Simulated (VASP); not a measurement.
# Rb in VASP: a series of runs, part 2 of 2

VASP 6.6.1. Earlier steps stand in the parts before.

**3. Single point, PBE**

Contents of INCAR:

```
SYSTEM = Rb
ALGO = Normal ; EDIFF = 1E-6
ENCUT = 520 ; GGA = PE
ISIF = 2 ; ISMEAR = -1
ISYM = 0 ; LASPH = .TRUE.
LCHARG = .TRUE. ; LELF = .TRUE.
LREAL = Auto ; LVHAR = .TRUE.
LWAVE = .FALSE. ; NBANDS = 106
NELM = 80 ; PREC = Accurate
SIGMA = 0.056
```

Contents of KPOINTS:

```
Automatic mesh
0
Gamma
  1 1 1
  0.25 0.25 0.25
```

Contents of POSCAR:

```
Rb
1.0
   12.3645670000      0.0529360000      0.3053840000
    0.0529360000     12.8414620000      0.3546320000
    0.3053840000      0.3546320000     12.8215010000
Rb
20
Direct
    0.8405487258      0.2899278056      0.8971830358
    0.4341913737      0.6400652502      0.8469964852
    0.4294172718      0.1447269012      0.3731371269
    0.3419547573      0.8270352552      0.1683505170
    0.0839852466      0.3412281679      0.4464560602
    0.6572442401      0.0917453839      0.6305501420
    0.5252163792      0.3271371604      0.0618943925
    0.2702893420      0.7455901543      0.5826951019
    0.7407435735      0.5980253926      0.0813283736
    0.8594191509      0.1737532162      0.2008799665
    0.3833537619      0.3931041593      0.6621445945
    0.6615640170      0.9798430560      0.9548745682
    0.0323543987      0.0072617193      0.6536048507
    0.0397686205      0.9366272490      0.3204323975
    0.3378164598      0.0114257110      0.8409802671
    0.0296731416      0.5463638977      0.8148728589
    0.7933780154      0.7371997555      0.5855086253
    0.1724718241      0.3903627747      0.0594737491
    0.6992166288      0.4517930830      0.3689192197
    0.0027868322      0.8785675740      0.0046537274
```

Potentials or basis: VASP PAW PBE potentials, release 64 (Rb_sv).

Started as:

```console
$ cat potpaw_PBE.64/Rb_sv/POTCAR > POTCAR
$ mpirun -np 1 vasp_std > vasp.out
```

OUTCAR:

```text
SYSTEM = Rb
   EDIFF = 1E-6
   ENCUT = 520
   GGA = PE
   ISIF = 2
   ISMEAR = -1
   ISYM = 0
   LASPH = .TRUE.
   LREAL = Auto
   NELM = 80
   PREC = Accurate

 ion  position               nearest neighbor table
   1  0.841  0.290  0.897-  10 4.11  16 4.12   7 4.38  12 4.58   9 4.84  18 4.91   6 5.01  13 5.38
                            20 5.76
   2  0.434  0.640  0.847-  11 4.14   8 4.19   7 4.90  15 4.90   9 4.96   4 4.97  18 5.15  16 5.20
                            12 5.49  17 5.54
   3  0.429  0.145  0.373-   6 4.46   7 4.63   5 5.02  11 5.03   4 5.13  19 5.19  14 5.62  10 5.67

   4  0.342  0.827  0.168-  14 4.39  15 4.71  20 4.81   2 4.97  12 5.05   3 5.13   8 5.39
   5  0.084  0.341  0.446-  11 4.80  10 4.90  13 4.95   3 5.02  18 5.04  19 5.08  16 5.55  14 5.57

   6  0.657  0.092  0.631-  12 4.33   3 4.46  15 4.76  13 4.77  17 4.90   1 5.01  11 5.14  19 5.58
[... 14 lines left out ...]
  14  0.040  0.937  0.320-  10 4.04  20 4.21   4 4.39  13 4.42   8 5.04  17 5.06   5 5.57   3 5.62

  15  0.338  0.011  0.841-  12 4.34  13 4.58   4 4.71   6 4.76  20 4.84   2 4.90   8 4.99  11 5.32
                             7 5.65
  16  0.030  0.546  0.815-  18 4.09   1 4.12   8 4.77  17 4.81   9 4.89  20 5.03  11 5.13   2 5.20
                             5 5.55
  17  0.793  0.737  0.586-  13 4.72  16 4.81   6 4.90  19 4.90  14 5.06   2 5.54
  18  0.172  0.390  0.059-  16 4.09   7 4.43   1 4.91  10 5.00   5 5.04   2 5.15  11 5.61
  19  0.699  0.452  0.369-   9 4.06  10 4.65  17 4.90   7 4.93   5 5.08   3 5.19  11 5.32   6 5.58

  20  0.003  0.879  0.005-  14 4.21  12 4.47  13 4.71   4 4.81  15 4.84   9 4.90  10 4.94  16 5.03
                             1 5.76

IMPORTANT INFORMATION: All symmetrisations will be switched off!
NOSYMM: (Re-)initialisation of all symmetry stuff for point group C_1.

----------------------------------------------------------------------------------------

                                     Primitive cell

  volume of cell :    2033.0095

  direct lattice vectors                    reciprocal lattice vectors
    12.364567000  0.052936000  0.305384000     0.080924880 -0.000280579 -0.001919718
     0.052936000 12.841462000  0.354632000    -0.000280579  0.077933254 -0.002148886
     0.305384000  0.354632000 12.821501000    -0.001919718 -0.002148886  0.078099149

  length of vectors
    12.368450942 12.846466922 12.830039405     0.080948133  0.077963379  0.078152288

  position of ions in fractional coordinates (direct lattice)
     0.840548726  0.289927806  0.897183036
     0.434191374  0.640065250  0.846996485
     0.429417272  0.144726901  0.373137127
     0.341954757  0.827035255  0.168350517
     0.083985247  0.341228168  0.446456060
     0.657244240  0.091745384  0.630550142
[... 12 lines left out ...]
     0.699216629  0.451793083  0.368919220
     0.002786832  0.878567574  0.004653727

  ion indices of the primitive-cell ions
   primitive index   ion index
                 1           1
                 2           2
                 3           3
                 4           4
                 5           5
                 6           6
[... 12 lines left out ...]
                19          19
                20          20

----------------------------------------------------------------------------------------

 KPOINTS: Automatic mesh

Automatic generation of k-mesh.
 Grid dimensions read from file:
 generate k-points for:    1    1    1

 Generating k-lattice:

  Cartesian coordinates                     Fractional coordinates (reciprocal lattice)
     0.080924880 -0.000280579 -0.001919718     1.000000000  0.000000000 -0.000000000
    -0.000280579  0.077933254 -0.002148886     0.000000000  1.000000000  0.000000000
    -0.001919718 -0.002148886  0.078099149     0.000000000  0.000000000  1.000000000

  Length of vectors
     0.080948133  0.077963379  0.078152288

  Shift w.r.t. Gamma in fractional coordinates (k-lattice)
     0.250000000  0.250000000  0.250000000

 Subroutine IBZKPT returns following result:
 ===========================================

 Found      1 irreducible k-points:

 Following reciprocal coordinates:
            Coordinates               Weight
  0.250000  0.250000  0.250000      2.000000
   k-points           NKPTS =      1   k-points in BZ     NKDIM =      1   number of bands    NBANDS=    106
   number of dos      NEDOS =    301   number of ions     NIONS =     20
   total plane-waves  NPLWV = 884736
   dimension x,y,z NGX =    96 NGY =   96 NGZ =   96
   dimension x,y,z NGXF=   192 NGYF=  192 NGZF=  192
   ions per type =              20
   NGX,Y,Z   is equivalent  to a cutoff of  12.90, 12.42, 12.44 a.u.
   NGXF,Y,Z  is equivalent  to a cutoff of  25.81, 24.85, 24.88 a.u.
 SYSTEM =  Rb
   PREC   = accura    normal or accurate (medium, high low for compatibility)
   ISTART =      0    job   : 0-new  1-cont  2-samecut
   ICHARG =      2    charge: 1-file 2-atom 10-const
   ISPIN  =      1    spin polarized calculation?
   LNONCOLLINEAR =      F non collinear calculations
   LSORBIT =      F    spin-orbit coupling
   LASPH  =      T    aspherical Exc in radial PAW
   ENCUT  =  520.0 eV  38.22 Ry    6.18 a.u.  23.00 23.89 23.86*2*pi/ulx,y,z
   NELM   =     80;   NELMIN=  2; NELMDL= -5     # of ELM steps
   EDIFF  = 0.1E-05   stopping-criterion for ELM
   LREAL  =      T    real-space projection
   EDIFFG = 0.1E-04   stopping-criterion for IOM
   NSW    =      0    number of steps for IOM
   IBRION =     -1    ionic relax: 0-MD 1-quasi-New 2-CG
   NFREE  =      0    steps in history (QN), initial steepest desc. (CG)
   ISIF   =      2    stress and relaxation
   ISYM   =      0    0-nonsym 1-usesym 2-fastsym
   POTIM  = 0.5000    time-step for ionic-motion
   TEBEG  =    0.0;   TEEND  =   0.0 temperature during run
   PSTRESS=    0.0 pullay stress
   NELECT =     180.0000    total number of electrons
   NUPDOWN=      -1.0000    fix difference up-down
   EMIN   =  10.00;   EMAX   =-10.00  energy-range for DOS
   EFERMI =   0.00;   METHOD = LEGACY
   ISMEAR =    -1;   SIGMA  =   0.06  broadening in eV -4-tet -1-fermi 0-gaus
   EFERMI_NEDOS =   21; number of points for ismear=-14 and -15
   IALGO  =     38    algorithm
   IMIX   =      4    mixing-type and parameters
     AMIX     =   0.40;   BMIX     =  1.00
     AMIX_MAG =   1.60;   BMIX_MAG =  1.00
  volume/ion in A,a.u.               =     101.65       685.97
  Fermi-wavevector in a.u.,A,eV,Ry     =   0.729658  1.378853  7.243747  0.532400
  Thomas-Fermi vector in A             =   1.821434
   LORBIT       =      0    0 simple, 1 ext, 2 COOP (PROOUT), +10 PAW based schemes
   GGA     = PE    functional components
   LHFCALC =     F    Hartree Fock is set to
   AEXX    =    0.0000 exact exchange contribution
   IVDW    =     0    specifies the selected vdW correction
   LEPSILON=     F    determine dielectric tensor
   LRPA    =     F    only Hartree local field effects (RPA)
 non-spin polarized calculation
  energy-cutoff  :      520.00
  volume of cell :     2033.01
 maximum number of plane-waves:     54754
 NGX is ok and might be reduce to    96
   NGX = 45   NGY = 47   NGZ = 47

 number of electron     179.9999999 magnetization

 Free energy of the ion-electron system (eV)
  ---------------------------------------------------
  ext. energy  EPLUGINS =         0.00000000
  ---------------------------------------------------
  free energy    TOTEN  =       -16.72438974 eV

  energy without entropy =      -16.52475805  energy(sigma->0) =      -16.62457389

 E-fermi :  -0.2383     XC(G=0):  -5.1512

 val. band max:       -0.2840844637   @ k =   0.2500   0.2500   0.2500
 cond. band min:      -0.2204094106   @ k =   0.2500   0.2500   0.2500
 fundamental gap:      0.0636750532
 Fermi energy:        -0.2383404392

 k-point     1 :       0.2500    0.2500    0.2500
  band No.  band energies     occupation
      1     -29.3316      2.00000
      2     -29.3167      2.00000
      3     -29.3029      2.00000
      4     -29.2960      2.00000
      5     -29.2931      2.00000
      6     -29.2911      2.00000
[... 94 lines left out ...]
    101       0.7519      0.00000
    102       0.7858      0.00000
 [bands above 102 left out]

------------------------ aborting loop because EDIFF is reached ----------------------------------------

  FORCE on cell =-STRESS in cart. coord.  units (eV):
  Direction    XX          YY          ZZ          XY          YZ          ZX
  --------------------------------------------------------------------------------------
  -------------------------------------------------------------------------------------
  Total        1.0511285      0.4943138      3.3851598      2.4020044      1.3249651      3.9642903
  in kB        0.8283750      0.3895596      2.6677820      1.8929754      1.0441806      3.1241841
  external PRESSURE =       1.2952388 kB  Pullay stress =       0.0000000 kB

 VOLUME and BASIS-vectors are now :
 -----------------------------------------------------------------------------
  energy-cutoff  :      520.00
  volume of cell :     2033.01
      direct lattice vectors                 reciprocal lattice vectors
    12.364567000  0.052936000  0.305384000     0.080924880 -0.000280579 -0.001919718
     0.052936000 12.841462000  0.354632000    -0.000280579  0.077933254 -0.002148886
     0.305384000  0.354632000 12.821501000    -0.001919718 -0.002148886  0.078099149

 POSITION                                       TOTAL-FORCE (eV/Angst)
 -----------------------------------------------------------------------------------
     10.68235      4.08576     11.86274         0.003069     -0.071082     -0.305618
      5.66113      8.54273     11.21935         0.150566      0.128083      0.216164
      5.43117      2.01356      4.96664        -0.114895     -0.076208     -0.033535
      4.32331     10.69815      2.55623         0.162206     -0.114239      0.050231
      1.19285      4.54464      5.87090        -0.037499      0.074303      0.036476
      8.32396      1.43655      8.31785         0.054424      0.066807     -0.127844
[... 12 lines left out ...]
      8.78209      5.96953      5.10385        -0.059053     -0.051606      0.280129
      0.08239     11.28389      0.37209         0.042763     -0.090434     -0.167787
 -----------------------------------------------------------------------------------
    total drift:                                0.000319     -0.000552      0.001110

  FREE ENERGIE OF THE ION-ELECTRON SYSTEM (eV)
  ---------------------------------------------------
  free  energy   TOTEN  =       -16.7243897409 eV

  energy  without entropy=      -16.5247580485  energy(sigma->0) =      -16.62457389
```

It took 3.8 min on 1 thread of Intel Xeon 6975P-C (Granite Rapids), shared host; peak memory 1.5 GiB.

Results:

| Property | Result |
| --- | --- |
| Free energy | -16.7244 eV |
| Pressure | 0.1 GPa |
| Largest force | 0.319 eV/Å |

Forces in eV/Å, atoms in the order of the input:
```
Rb   0.003 -0.071 -0.306
Rb   0.151  0.128  0.216
Rb  -0.115 -0.076 -0.034
Rb   0.162 -0.114  0.050
Rb  -0.037  0.074  0.036
Rb   0.054  0.067 -0.128
Rb  -0.117 -0.105 -0.047
Rb   0.003  0.040 -0.245
Rb   0.096  0.224 -0.111
Rb  -0.120  0.056  0.147
Rb   0.037 -0.209 -0.064
Rb  -0.002 -0.152  0.148
Rb  -0.025  0.161  0.073
Rb   0.044 -0.116  0.185
Rb  -0.084  0.138 -0.029
Rb   0.020  0.228 -0.223
Rb  -0.078 -0.050  0.019
Rb   0.024 -0.080  0.199
Rb  -0.059 -0.052  0.280
Rb   0.043 -0.090 -0.168
```

Caveat: the k points lie up to 0.51 Å⁻¹ apart; the atoms stand as in a frame of molecular dynamics.
